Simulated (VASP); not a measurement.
Computed with PBEsol GGA, VASP's PBE PAW potentials (set 64) (plane waves; VASP 6.6.1).

The input files of a VASP run:

**POSCAR**
```
Sn
1
    6.1198382941     0.0000000000     0.0000000000
    0.0000000000     4.5732592382     0.0000000000
    0.0000000000     0.0000000000     4.8278530515
Sn
4
Direct
  0.0000000000   0.0000000000   0.0000000000
  0.2500000000   1.0000000000   0.5000000000
  0.5000000000   0.5000000000   0.5000000000
  0.7500000000   0.5000000000   1.0000000000
```

KPOINTS:
```
Automatic mesh
0
Gamma
  4 5 5
```

INCAR:
```
ALGO = Normal
EDIFF = 1E-6
EDIFFG = -0.01
ENCUT = 500
GGA = PS
IBRION = 2
ISIF = 3
ISMEAR = 0
LASPH = .TRUE.
LATTICE_CONSTRAINTS = .FALSE. .FALSE. .TRUE.
LCHARG = .FALSE.
LMAXMIX = 4
LREAL = .FALSE.
LWAVE = .FALSE.
NELM = 100
NSW = 30
PREC = Accurate
SIGMA = 0.05
SYSTEM = Sn
```

POTCAR, in this order: Sn_d (PBE.64 set). Program: vasp_std.

The resulting files:

File OUTCAR:
```
 ion  position               nearest neighbor table
   1  0.000  0.000  0.000-   4 2.75   4 2.75   2 2.86   2 2.86
   2  0.250  0.000  0.500-   3 2.75   3 2.75   1 2.86   1 2.86
   3  0.500  0.500  0.500-   2 2.75   2 2.75   4 2.86   4 2.86
   4  0.750  0.500  0.000-   1 2.75   1 2.75   3 2.86   3 2.86
  LATTYP: Found a simple orthorhombic cell.
 ALAT       =     4.5732592382
 B/A-ratio  =     1.0556701031
 C/A-ratio  =     1.3381787420
 Subroutine PRICEL returns following result:
  LATTYP: Found a body centered orthorhombic cell.
 ALAT       =     4.5732592382
 B/A-ratio  =     1.0556701031
 C/A-ratio  =     1.3381787420
 Subroutine GETGRP returns: Found  8 space group operations
The static configuration has the point symmetry C_2v.
 The point group associated with its full space group is D_2h.
The dynamic configuration has the point symmetry C_2v.
 Subroutine INISYM returns: Found  8 space group operations
 Subroutine IBZKPT returns following result:
 Found     27 irreducible k-points:

 Following reciprocal coordinates:
            Coordinates               Weight
  0.000000  0.000000  0.000000      1.000000
  0.250000  0.000000  0.000000      2.000000
  0.500000  0.000000  0.000000      1.000000
  0.000000  0.200000  0.000000      2.000000
  0.250000  0.200000  0.000000      4.000000
  0.500000  0.200000  0.000000      2.000000
  0.000000  0.400000  0.000000      2.000000
  0.250000  0.400000  0.000000      4.000000
  0.500000  0.400000  0.000000      2.000000
  0.000000  0.000000  0.200000      2.000000
  0.250000  0.000000  0.200000      4.000000
  0.500000  0.000000  0.200000      2.000000
  0.000000  0.200000  0.200000      4.000000
  0.250000  0.200000  0.200000      8.000000
  0.500000  0.200000  0.200000      4.000000
  0.000000  0.400000  0.200000      4.000000
  0.250000  0.400000  0.200000      8.000000
  0.500000  0.400000  0.200000      4.000000
  0.000000  0.000000  0.400000      2.000000
  0.250000  0.000000  0.400000      4.000000
  0.500000  0.000000  0.400000      2.000000
  0.000000  0.200000  0.400000      4.000000
  0.250000  0.200000  0.400000      8.000000
  0.500000  0.200000  0.400000      4.000000
  0.000000  0.400000  0.400000      4.000000
  0.250000  0.400000  0.400000      8.000000
  0.500000  0.400000  0.400000      4.000000
   k-points           NKPTS =     27   k-points in BZ     NKDIM =     27   number of bands    NBANDS=     33
   number of dos      NEDOS =    301   number of ions     NIONS =      4
   total plane-waves  NPLWV =  62208
   dimension x,y,z NGX =    48 NGY =   36 NGZ =   36
   dimension x,y,z NGXF=    96 NGYF=   72 NGZF=   72
   ions per type =               4
   PREC   = accura    normal or accurate (medium, high low for compatibility)
   ISTART =      0    job   : 0-new  1-cont  2-samecut
   ICHARG =      2    charge: 1-file 2-atom 10-const
   ISPIN  =      1    spin polarized calculation?
   LNONCOLLINEAR =      F non collinear calculations
   LSORBIT =      F    spin-orbit coupling
   INIWAV =      1    electr: 0-lowe 1-rand  2-diag
   ENCUT  =  500.0 eV  36.75 Ry    6.06 a.u.  11.16  8.34  8.80*2*pi/ulx,y,z
   NELM   =    100;   NELMIN=  2; NELMDL= -5     # of ELM steps
   EDIFF  = 0.1E-05   stopping-criterion for ELM
   LREAL  =      F    real-space projection
   NLSPLINE    = F    spline interpolate recip. space projectors
   LMAXMIX     =    4 max onsite mixed and CHGCAR
   VOSKOWN=      0    Vosko Wilk Nusair interpolation
   EDIFFG = -.1E-01   stopping-criterion for IOM
   NSW    =     30    number of steps for IOM
   NBLOCK =      1;   KBLOCK =     30    inner block; outer block
   IBRION =      2    ionic relax: 0-MD 1-quasi-New 2-CG
...
```

OSZICAR:
```
       N       E                     dE             d eps       ncg     rms          rms(c)
DAV:   1     0.540903844912E+03    0.54090E+03   -0.28423E+04  1790   0.242E+03
DAV:   2     0.532905192126E+02   -0.48761E+03   -0.48362E+03  1782   0.586E+02
DAV:   3    -0.140943346634E+02   -0.67385E+02   -0.67068E+02  2101   0.202E+02
DAV:   4    -0.168874533309E+02   -0.27931E+01   -0.27880E+01  1951   0.477E+01
DAV:   5    -0.169847638187E+02   -0.97310E-01   -0.97289E-01  2793   0.841E+00    0.468E+00
DAV:   6    -0.168335210969E+02    0.15124E+00   -0.94285E-02  2302   0.350E+00    0.270E+00
DAV:   7    -0.167593405731E+02    0.74181E-01   -0.14914E-01  2020   0.337E+00    0.245E-01
DAV:   8    -0.167616071052E+02   -0.22665E-02   -0.18669E-02  2060   0.149E+00    0.105E-01
DAV:   9    -0.167621450419E+02   -0.53794E-03   -0.10196E-03  2610   0.195E-01    0.443E-02
DAV:  10    -0.167621716404E+02   -0.26599E-04   -0.91135E-05  2432   0.588E-02    0.858E-03
DAV:  11    -0.167621771681E+02   -0.55277E-05   -0.93377E-06  1674   0.218E-02    0.322E-03
DAV:  12    -0.167621781690E+02   -0.10009E-05   -0.30678E-06  1583   0.910E-03    0.144E-03
DAV:  13    -0.167621778311E+02    0.33783E-06   -0.44604E-07  1065   0.634E-03
   1 F= -.16762178E+02 E0= -.16762115E+02  d E =-.167622E+02
       N       E                     dE             d eps       ncg     rms          rms(c)
DAV:   1    -0.171019017821E+02   -0.33972E+00   -0.20929E+01  2686   0.350E+01    0.316E+00
DAV:   2    -0.168774417922E+02    0.22446E+00   -0.83003E-01  2052   0.114E+01    0.158E+00
DAV:   3    -0.167926854713E+02    0.84756E-01   -0.27318E-01  2270   0.622E+00    0.360E-01
DAV:   4    -0.167935237138E+02   -0.83824E-03   -0.51141E-02  1843   0.235E+00    0.178E-01
DAV:   5    -0.167933738540E+02    0.14986E-03   -0.28643E-03  2667   0.415E-01    0.973E-02
DAV:   6    -0.167933841968E+02   -0.10343E-04   -0.29484E-04  1870   0.191E-01    0.184E-02
DAV:   7    -0.167933836737E+02    0.52309E-06   -0.22146E-05  2397   0.543E-02    0.633E-03
DAV:   8    -0.167933834677E+02    0.20607E-06   -0.34484E-06  1529   0.149E-02
   2 F= -.16793383E+02 E0= -.16792912E+02  d E =-.312056E-01
       N       E                     dE             d eps       ncg     rms          rms(c)
DAV:   1    -0.168094366793E+02   -0.16053E-01   -0.94656E-01  2721   0.822E+00    0.656E-01
DAV:   2    -0.167996440306E+02    0.97926E-02   -0.34749E-02  2021   0.255E+00    0.330E-01
DAV:   3    -0.167958529213E+02    0.37911E-02   -0.12888E-02  2286   0.138E+00    0.724E-02
DAV:   4    -0.167958853255E+02   -0.32404E-04   -0.24678E-03  1852   0.538E-01    0.372E-02
DAV:   5    -0.167958699256E+02    0.15400E-04   -0.12619E-04  2779   0.979E-02    0.231E-02
DAV:   6    -0.167958684987E+02    0.14269E-05   -0.16622E-05  1931   0.446E-02    0.350E-03
DAV:   7    -0.167958675503E+02    0.94837E-06   -0.10030E-06  1024   0.155E-02
   3 F= -.16795868E+02 E0= -.16795541E+02  d E =-.336897E-01
       N       E                     dE             d eps       ncg     rms          rms(c)
DAV:   1    -0.168153493743E+02   -0.19481E-01   -0.92566E-01  2699   0.848E+00    0.705E-01
DAV:   2    -0.168029193259E+02    0.12430E-01   -0.33824E-02  2166   0.254E+00    0.352E-01
DAV:   3    -0.167988883339E+02    0.40310E-02   -0.14808E-02  2340   0.144E+00    0.752E-02
DAV:   4    -0.167988894877E+02   -0.11538E-05   -0.28830E-03  1877   0.608E-01    0.313E-02
DAV:   5    -0.167988795071E+02    0.99806E-05   -0.14675E-04  2364   0.120E-01    0.197E-02
DAV:   6    -0.167988790532E+02    0.45390E-06   -0.18046E-05  2045   0.455E-02    0.752E-03
DAV:   7    -0.167988772140E+02    0.18392E-05   -0.22050E-06  1247   0.234E-02    0.177E-03
DAV:   8    -0.167988772275E+02   -0.13467E-07   -0.98291E-07   943   0.927E-03
   4 F= -.16798877E+02 E0= -.16798351E+02  d E =-.300968E-02
       N       E                     dE             d eps       ncg     rms          rms(c)
DAV:   1    -0.168450259250E+02   -0.46149E-01   -0.25135E+00  2693   0.141E+01    0.115E+00
DAV:   2    -0.168117497816E+02    0.33276E-01   -0.92324E-02  2174   0.416E+00    0.577E-01
DAV:   3    -0.168007897591E+02    0.10960E-01   -0.40190E-02  2331   0.236E+00    0.122E-01
DAV:   4    -0.168008312514E+02   -0.41492E-04   -0.77891E-03  1868   0.993E-01    0.505E-02
DAV:   5    -0.168008086940E+02    0.22557E-04   -0.37271E-04  2378   0.187E-01    0.330E-02
DAV:   6    -0.168008059730E+02    0.27210E-05   -0.47436E-05  2038   0.696E-02    0.123E-02
DAV:   7    -0.168008019657E+02    0.40073E-05   -0.76665E-06  2062   0.386E-02    0.322E-03
DAV:   8    -0.168008019592E+02    0.65229E-08   -0.20941E-06  1028   0.140E-02
   5 F= -.16800802E+02 E0= -.16800281E+02  d E =-.493441E-02
       N       E                     dE             d eps       ncg     rms          rms(c)
DAV:   1    -0.168009713334E+02   -0.16937E-03   -0.92351E-03  2726   0.826E-01    0.703E-02
DAV:   2    -0.168008442636E+02    0.12707E-03   -0.33101E-04  2135   0.251E-01    0.353E-02
DAV:   3    -0.168008041954E+02    0.40068E-04   -0.15319E-04  2316   0.145E-01    0.756E-03
DAV:   4    -0.168008066219E+02   -0.24265E-05   -0.30163E-05  1884   0.620E-02    0.311E-03
DAV:   5    -0.168008066459E+02   -0.24050E-07   -0.10701E-06   928   0.122E-02
   6 F= -.16800807E+02 E0= -.16800285E+02  d E =-.493910E-02
       N       E                     dE             d eps       ncg     rms          rms(c)
DAV:   1    -0.168009785876E+02   -0.17197E-03   -0.17502E-02  2694   0.993E-01    0.740E-02
DAV:   2    -0.168008611990E+02    0.11739E-03   -0.51288E-04  2018   0.297E-01    0.372E-02
DAV:   3    -0.168008146846E+02    0.46514E-04   -0.16654E-04  2291   0.154E-01    0.833E-03
DAV:   4    -0.168008170692E+02   -0.23846E-05   -0.31547E-05  1854   0.604E-02    0.441E-03
DAV:   5    -0.168008174269E+02   -0.35774E-06   -0.10069E-06   951   0.111E-02
   7 F= -.16800817E+02 E0= -.16800292E+02  d E =-.107810E-04
```

File OUTCAR:
```
------------------------ aborting loop because EDIFF is reached ----------------------------------------
  FORCE on cell =-STRESS in cart. coord.  units (eV):
  Direction    XX          YY          ZZ          XY          YZ          ZX
  --------------------------------------------------------------------------------------
  Total        2.2277276      2.0292362      0.0338844      0.0000000      0.0000000      0.0000000
  in kB       26.5428445     24.1778667      0.4037244      0.0000000      0.0000000      0.0000000
  external PRESSURE =      17.0414785 kB  Pullay stress =       0.0000000 kB
  volume of cell :      134.47
      direct lattice vectors                 reciprocal lattice vectors
     6.119838294  0.000000000  0.000000000     0.163403010  0.000000000  0.000000000
     0.000000000  4.573259238  0.000000000     0.000000000  0.218662435  0.000000000
     0.000000000  0.000000000  4.804624432     0.000000000  0.000000000  0.208132813
 POSITION                                       TOTAL-FORCE (eV/Angst)
 -----------------------------------------------------------------------------------
      0.03388      4.57326      0.00000        -0.007017      0.000000      0.000000
      1.49608      0.00000      2.40231         0.007017     -0.000000     -0.000000
      3.09380      2.28663      2.40231        -0.007017      0.000000      0.000000
      4.55600      2.28663      4.80462         0.007017     -0.000000     -0.000000
 -----------------------------------------------------------------------------------
    total drift:                                0.000000      0.000000      0.000000
  FREE ENERGIE OF THE ION-ELECTRON SYSTEM (eV)
  ---------------------------------------------------
  free  energy   TOTEN  =       -16.8008174269 eV

  energy  without entropy=      -16.7997665816  energy(sigma->0) =      -16.80029200

 reached required accuracy - stopping structural energy minimisation
```
(Selected blocks of OUTCAR.)

### CONTCAR
```
Sn
   1.00000000000000
     6.1198382941000000    0.0000000000000000    0.0000000000000000
     0.0000000000000000    4.5732592382000004    0.0000000000000000
     0.0000000000000000    0.0000000000000000    4.8046244324013907
  Sn
     4
Direct
     0.0055360754403272    1.0000000000000000    0.0000000000000000
     0.2444639245596728    0.0000000000000000    0.5000000000000000
     0.5055360754403272    0.5000000000000000    0.5000000000000000
     0.7444639245596728    0.5000000000000000    1.0000000000000000
```

### OUTCAR
```
 val. band max:        5.5152219837   @ k =   0.0000   0.0000   0.2000

 cond. band min:       5.7306145036   @ k =   0.5000   0.4000   0.0000


 Fermi energy:         5.7010888508

 k-point     1 :       0.0000    0.0000    0.0000
  band No.  band energies     occupation
      1     -16.0125      2.00000
      2     -15.9851      2.00000
      3     -15.9797      2.00000
      4     -15.9735      2.00000
      5     -15.9215      2.00000
      6     -15.9039      2.00000
      7     -15.8956      2.00000
      8     -15.8632      2.00000
      9     -15.8389      2.00000
     10     -15.7272      2.00000
     11     -15.7227      2.00000
     12     -15.7027      2.00000
     13     -15.6555      2.00000
     14     -15.6316      2.00000
     15     -15.5902      2.00000
     16     -15.5689      2.00000
     17     -15.5529      2.00000
     18     -15.5489      2.00000
     19     -15.5449      2.00000
     20     -15.5090      2.00000
     21      -5.0621      2.00000
     22      -1.7979      2.00000
     23      -1.6479      2.00000
     24       2.6406      2.00000
     25       3.1146      2.00000
     26       4.9830      2.00000
     27       5.3920      2.00000
     28       5.7418      0.24931
     29       5.7979      0.00617
     30       6.0528      0.00000
     31       6.4339      0.00000
     32       7.6887      0.00000
     33       7.8479      0.00000

 k-point     2 :       0.2500    0.0000    0.0000
  band No.  band energies     occupation
      1     -16.0079      2.00000
      2     -15.9847      2.00000
      3     -15.9804      2.00000
      4     -15.9670      2.00000
      5     -15.9306      2.00000
      6     -15.9167      2.00000
      7     -15.8900      2.00000
      8     -15.8758      2.00000
      9     -15.7926      2.00000
     10     -15.7785      2.00000
     11     -15.7484      2.00000
     12     -15.6583      2.00000
     13     -15.6212      2.00000
     14     -15.6181      2.00000
     15     -15.6101      2.00000
...
```

Unless said otherwise, spin-orbit coupling is left out, though it shifts the bands of the heavy elements here.

The compound is Sn in the diamond structure, grey tin, stable below 13 °C. This cell is a film on the (110) face, with its first two axes held fixed and the third relaxed. The held axes have a ratio of 1.338, where the cubic crystal has √2, so the film is squeezed much more along the first axis than along the second and is far from the ideal diamond structure. The k-mesh is coarse for a solid with almost no gap, so the relaxed axis, the stress and the band edges are rough. Symmetry was kept, so distortions that lower it aren't found.
